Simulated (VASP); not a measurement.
Given:

```yaml
crystal:
  lattice:
    - [2.04562, -5.86248, 0.00000]
    - [2.04562, 5.86248, 0.00000]
    - [0.00000, 0.00000, 4.08918]
  atoms:
    - { symbol: Sn, position: [0.87252, 0.12748, 0.75000] }
    - { symbol: Sn, position: [0.12748, 0.87252, 0.25000] }
    - { symbol: S, position: [0.65329, 0.34671, 0.75000] }
    - { symbol: S, position: [0.34671, 0.65329, 0.25000] }
```

All values below come from r2SCAN meta-GGA, VASP's PBE PAW potentials (set 64) (plane waves; VASP). Numerical set-up: 400 eV cut-off, 7×7×6 Γ-centred mesh, tetrahedra with Blöchl corrections, potentials Sn_d S.

The cores are frozen, which limits the accuracy of field gradients.

Question: Give the principal components of the electric field gradient (V/Å²) and the asymmetry η at each nucleus.

Answer: 
```csv
atom,Vxx,Vyy,Vzz,η
Sn1,92.3,84.5,-176.8,0.04
Sn2,92.3,84.5,-176.8,0.04
S3,-0.7,-0.7,1.4,0.06
S4,-0.7,-0.7,1.4,0.06
```

The structure comes from a computed database's SnS entry (Cmcm); how it stands against other phases isn't given here. It was relaxed first.
